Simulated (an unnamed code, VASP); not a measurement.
# Te2Pt in two plane-wave programs, part 2 of 2

One calculation is typed for both programs; each brings its own data sets. How far apart do they land? The cell is taken from a series of runs on this material, whose earlier steps may have relaxed, scaled, displaced or heated it; both programs get it as it stands.

VASP 6.6.1 and the unnamed code.

So far: Set-up; VASP: zone-centre phonons, PBE.

### 3. The unnamed code: zone-centre phonons, PBE

Level of this step: the unnamed code beside VASP: Kohn-Sham DFT, plane waves, PBE (unnamed code).

The unnamed code runs on its PAW soft_1 files.

The same cell, functional, mesh and smearing now go to the unnamed code, which takes its cutoff from its data sets.

File input.yaml:

```yaml
crystal:
  lattice:
    - [3.9035773718, 0.0, 0.0]
    - [-1.9517886859, 3.346791198, 0.0]
    - [0.0, 0.0, 31.0]
  atoms:
    - { symbol: Pt, position: [0.3320779891, 0.6641559782, 0.3225806452] }
    - { symbol: Te, position: [0.6672943388, 0.3345886776, 0.3727571964] }
    - { symbol: Te, position: [0.6672943388, 0.3345886776, 0.2724040939] }
  periodic: [true, true, false]
kpoints:
  mp_grid: { grid: [12, 12, 1] }
hamiltonian:
  xc: pbe
  pseudopotentials: { kind: paw, paw: { folder: soft_1 } }
scf:
  occupations: { method: methfessel_paxton, width: 0.2 }
output:
  eigenvalues: true
phonons:
  method: dfpt
```

Started as:

```console
dft run input.yaml --threads 4 --pin off --max-ram 16384MiB --backend cpu --events-out ev --progress --plain --runs-dir out
```

Numbers of over 12 decimals in the logs are rounded to 6 here.

Log:

```text
Warning: crystal.symmetry: narrowed to the stabiliser of the run's FFT grids — unitary ops 4 → 2. A phonons.method: dfpt run fills in the rows of the dynamical matrix that it does not solve by its symmetry operations, which is exact only for operations that map its FFT grids onto themselves: filled in by any other, the frequencies could depend on the order in which like atoms are typed, or, by more than the grids' own error, on where the crystal sits among the grids' points. Excluded: 2 operations. The run can therefore solve more perturbations, solve them on more k-points, or both, and cost more. [rest of the remark cut]
Engine: dft, aarch64-unknown-linux-gnu
Pseudopotentials: kind: paw
Pseudopotential: Pt, paw, valence charge 18, recommended cutoff 420 eV (normal), soft_1/Pt.paw
Pseudopotential: Te, paw, valence charge 16, recommended cutoff 420 eV (normal), soft_1/Te.paw
Functional definition: PBE
  parameter kappa = 0.804
  parameter beta = 0.066725
  exchange = pbe_x(kappa = kappa, mu = beta*pi^2/3)
  correlation = pbe_c(beta = beta)
Crystal: 3 atoms, lattice volume = 404.998 Å³
Basis set: ecut = 420 eV, 7987 PW (Γ), exchange–correlation on 54×54×432 points (8 copies of the dense FFT grid, shifted against one another)
Bands: 30, of which v1, the nominal top of the filled ones, is band 25 counted from 1 (24 counted from 0)
Symmetry: 4 space group operations
k-points: 43 of 144 (irreducible under 2 space group operations, time reversal used)
Non-local potential: Pt, projectors of the file, l = 0: 3, l = 1: 2, l = 2: 2, l = 3: 1
Non-local potential: Te, projectors of the file, l = 0: 2, l = 1: 2, l = 2: 2, l = 3: 1
PAW form: soft (Blöchl's): semilocal exchange-correlation on the pseudo side does not see the compensation charge
PAW one-centre angular grid: Pt, 590 points (default); XC on 64 Gauss nodes
PAW one-centre angular grid: Te, 590 points (default); XC on 64 Gauss nodes
Initial density: superposition of atomic densities (neutral atoms: chi_scale 0, normalization atom)
Initial wavefunctions: pseudopotential atomic-orbital guess
Functional: x = pbe(κ = 0.804, μ = 0.219515), c = pbe(β = 0.066725)
iter 1 solved again at ethr=2.57e-3 eV; its pass at ethr=3.10e-3 eV (dr2=1.29e0 eV) is discarded
SCF iter   1: F=—  HF=-26485.301647 eV  |F-HF|=—  |Δ(HF+E_count)|=         —  Δρ=1.96e-2  dr2=1.30e0  ethr=2.57e-3  ⟨swp⟩=1.6  Hψ=10536  notcnv=0
preconditioner: auto → LDOS  [metal: Δε(μ)=0.065 eV  Ē_g=8.034 eV  σ=0.200 eV  W_gap=0.27  n_scr=48 (ndim 8)  ℏωp=8.7 eV  f_vac=0.764  D(μ)=2.50/eV (n_scr^D=10)  β→1.0]
SCF iter   2: F=—  HF=-26485.075003 eV  |F-HF|=—  |Δ(HF+E_count)|=   2.27e-1  S|Δr|=    0.00e0  Δρ=7.17e-3  dr2=2.38e-1  ethr=2.57e-3  ⟨swp⟩=4.0  Hψ=3321  notcnv=0
SCF iter   3: F=—  HF=-26485.013523 eV  |F-HF|=—  |Δ(HF+E_count)|=   6.15e-2  S|Δr|=    0.00e0  Δρ=2.79e-3  dr2=4.07e-2  ethr=4.75e-4  ⟨swp⟩=3.0  Hψ=3347  notcnv=0  defer=2
SCF iter   4: F=—  HF=-26485.004175 eV  |F-HF|=—  |Δ(HF+E_count)|=   9.35e-3  S|Δr|=    0.00e0  Δρ=8.07e-4  dr2=3.22e-3  ethr=8.13e-5  ⟨swp⟩=3.0  Hψ=2677  notcnv=0  defer=2
SCF iter   5: F=—  HF=-26485.003882 eV  |F-HF|=—  |Δ(HF+E_count)|=   2.94e-4  S|Δr|=    0.00e0  Δρ=2.01e-4  dr2=2.31e-4  ethr=6.45e-6  ⟨swp⟩=2.9  Hψ=2577  notcnv=0  defer=2
SCF iter   6: F=—  HF=-26485.004054 eV  |F-HF|=—  |Δ(HF+E_count)|=   1.73e-4  S|Δr|=    0.00e0  Δρ=4.79e-5  dr2=1.42e-5  ethr=4.62e-7  ⟨swp⟩=3.3  Hψ=2321  notcnv=0  defer=2
SCF iter   7: F=—  HF=-26485.004046 eV  |F-HF|=—  |Δ(HF+E_count)|=   8.58e-6  S|Δr|=    0.00e0  Δρ=9.60e-6  dr2=9.03e-7  ethr=2.84e-8  ⟨swp⟩=3.8  Hψ=3016  notcnv=0  defer=2
SCF iter   8: F=—  HF=-26485.004153 eV  |F-HF|=—  |Δ(HF+E_count)|=   1.08e-4  S|Δr|=    0.00e0  Δρ=4.01e-6  dr2=1.88e-7  ethr=1.81e-9  ⟨swp⟩=3.2  Hψ=2463  notcnv=0  defer=2
SCF iter   9: F=—  HF=-26485.004153 eV  |F-HF|=—  |Δ(HF+E_count)|=   1.14e-7  S|Δr|=    0.00e0  Δρ=1.50e-6  dr2=2.08e-8  ethr=3.76e-10  ⟨swp⟩=3.3  Hψ=2327  notcnv=0  defer=2
SCF iter  10: F=—  HF=-26485.004153 eV  |F-HF|=—  |Δ(HF+E_count)|=   1.61e-8  S|Δr|=    0.00e0  Δρ=4.72e-7  dr2=2.08e-9  ethr=4.17e-11  ⟨swp⟩=3.4  Hψ=2801  notcnv=0  defer=2
SCF iter  11: F=—  HF=-26485.004153 eV  |F-HF|=—  |Δ(HF+E_count)|=   2.75e-9  S|Δr|=    0.00e0  Δρ=1.72e-7  dr2=1.87e-10  ethr=4.16e-12  ⟨swp⟩=3.3  Hψ=2645  notcnv=0  defer=2
SCF iter  12: F=—  HF=-26485.004153 eV  |F-HF|=—  |Δ(HF+E_count)|=   2.47e-9  S|Δr|=    0.00e0  Δρ=5.97e-8  dr2=3.04e-11  ethr=1.00e-12  ⟨swp⟩=2.3  Hψ=1889  notcnv=0  defer=2
SCF iter  13: F=-26485.004153 eV  HF=-26485.004153 eV  |F-HF|=0.00e0  |Δ(HF+E_count)|=  1.49e-10  S|Δr|=    0.00e0  Δρ=1.88e-8  dr2=1.85e-12  ethr=1.00e-12  ⟨swp⟩=15.8  Hψ=9433  notcnv=0
SCF 1 converged in 13 iterations: F = -26485.004153 eV  dr2 = 1.85e-12
  greatest PAW one-centre occupation: 1.000 electrons in one spin orbital (limit 2), on the Pt atom at site 0 (counted from 0), in its partial waves of l = 0
DFPT response loops at Γ: preconditioner auto → none (partly filled bands, converged f_vac=0.766); β = 0.50; Broyden in place of MSR1
SCF converged after 13 iterations
Stability not checked: this state was not tested for a lower state beside it, because cold or Methfessel-Paxton smearing, or corrected tetrahedra, fill the levels in a way that the test cannot read (fill_not_monotonic; see scf.lower_state_search)
Free energy (F): -26485.004153 eV
Harris-Foulkes:  -26485.004153 eV  (|F-HF|=0.00e0)
Internal energy: -26485.000573 eV  (E = F + TS)
E sigma→0 (E₀):  -26485.003258 eV
Entropy (-TS):   -0.003580 eV (-1.193 meV/atom)
Fermi energy:    -4.081899 eV
Step filling:    the computed levels leave a gap of 0.0573 eV = 0.3 smearing widths at the electron count; against every level under it full and every level over it empty, smearing changes F+E_penalty+E_count by -0.038 meV and its σ→0 estimate by +0.857 meV
--- Per-component energies (eV) ---
  E_band       = -1586.047925
  E_kinetic    = 940.990389
  E_local      = -112723.306109  (includes V_loc(G=0)·N_el)
  E_nonlocal   = 333.893362
  E_hartree    = 55721.542742
  E_xc         = -476.721672
  E_vxc        = -474.358989  (∫ρ·V_xc dr)
  E_paw        = -18824.642388  (= ΣΔE_a)
  E_vpaw       = -1106.353182  (= ΣTr[D̂ρ^β])
  E_aug_tail   = 0.001266  (compensation charges beyond the density's cutoff)
  E_ewald      = 48543.241837
  E_smearing   = -0.003580  (= −TS)
  E_closure    = -0.000000  (closes the sum)
  Σ components = -26485.004153   (vs F -26485.004153, Δ=0.00e0)
--- Band table (eV; the first three rows and the last of 43) ---
  k-point 0: bands = [... 21 lower, -6.8058, -5.4029, -3.2467, -3.1747, -3.1683, -3.1548, -1.5088 (-1.5088°), -0.4590, ... 1 higher]
  k-point 1: bands = [... 21 lower, -6.8598, -5.3135, -3.6535, -3.5276, -3.4430, -3.1434, -1.0749 (-1.0750°), -0.3319, ... 1 higher]
  k-point 2: bands = [... 21 lower, -7.0311, -5.2227, -4.4585, -4.1016, -3.9269, -3.0652, -0.5765 (-0.5768°), -0.0662, ... 1 higher]
  k-point 42: bands = [... 21 lower, -7.5063, -6.8254, -6.6836, -5.3872, -3.9856, -2.8565, -0.8803, 0.6468, ... 1 higher]
  ° read free of the cell's end (the report's vacuum.weakly_bound_levels)
--- Phonons (Γ-DFPT): 9 representative perturbations + reference, on 43 of 144 k-points (Σ response iterations 43) ---
  ASR residual: 1.408e-4 → 0.000e0 eV/Å²; symmetrization residual: 7.726e-5 eV/Å²
  The last average, over the group as it would stand without the narrowing to the FFT grids, took up to 1.721e-5 eV/Å² of the zone centre's force constants
  ASR residual per site (eV/Å²): 1.41e-4 6.11e-5 7.16e-5
  Γ frequencies (cm⁻¹): 0.00 0.00 0.00 89.19 89.31 113.28 116.40 117.45 155.94
  non-analytic LO–TO correction: not included (Born effective charges unavailable; polar crystals: no LO–TO splitting at Γ)
```

Run time: 3.4 min. Hardware: 4 threads of Arm Neoverse V1, shared host; peak memory 1.9 GiB.

### 4. Differences

Known differences besides the potentials themselves: the unnamed code cuts the interaction across the vacuum, VASP repeats the sheet without a dipole correction; the data sets hold 50 valence electrons in the unnamed code (on its PAW soft_1 files) and 22 in VASP; the cutoff is 420 eV in the unnamed code and 500 eV in VASP. Total energies have different zeros and are not compared.

Compared:

```
                  quantity  unnamed  VASP  difference
optical mode 1 to 2 (cm⁻¹)    89.2   89.0     +0.21 %
     optical mode 3 (cm⁻¹)   113.3  112.7     +0.54 %
     optical mode 4 (cm⁻¹)   116.4  116.5     -0.09 %
     optical mode 5 (cm⁻¹)   117.5  117.7     -0.18 %
     optical mode 6 (cm⁻¹)   155.9  156.4     -0.30 %
```

Modes are paired by rising frequency, not by their patterns, so a pair may set unlike modes beside each other; they are those without the splitting of longitudinal modes. Where the cell holds vacuum, a pressure given here is an average over it and none of the material.

### 5. Results

```json
{
  "r.m.s. difference of the optical zone-centre modes, each program's sorted by frequency (zone-centre phonons, PBE)": "0.35 cm⁻¹",
  "difference in optical mode 3 (zone-centre phonons, PBE)": "+0.5 %"
}
```

The r.m.s. difference of the optical zone-centre modes, each program's sorted by frequency is 0.35 cm⁻¹ (zone-centre phonons, PBE). The data sets hold unlike numbers of valence electrons (50 in the unnamed code and 22 in VASP), so part of the differences may come from the potentials. Among the rows given in per cent, the largest difference of the zone-centre phonons, PBE pair is in optical mode 3, +0.5 %. Such differences can come from data sets, numerical settings and the points named under the comparisons, not from the functional's error against experiment.

[Lines on the potential files, build, host, timing and source positions are cut from VASP's logs without a mark.]

[Logs are printed without paths, hosts, clocks, repeated set-up lines and the standing remarks that a program may print on its own settings, such as how far it seeks lower states.]

[Hosts, paths, dates, database ids (printed as entryN), source tags and the programs' standing remarks are cut or masked in the printed files.]

[VASP runs that did not converge can be left out without a line of their own.]
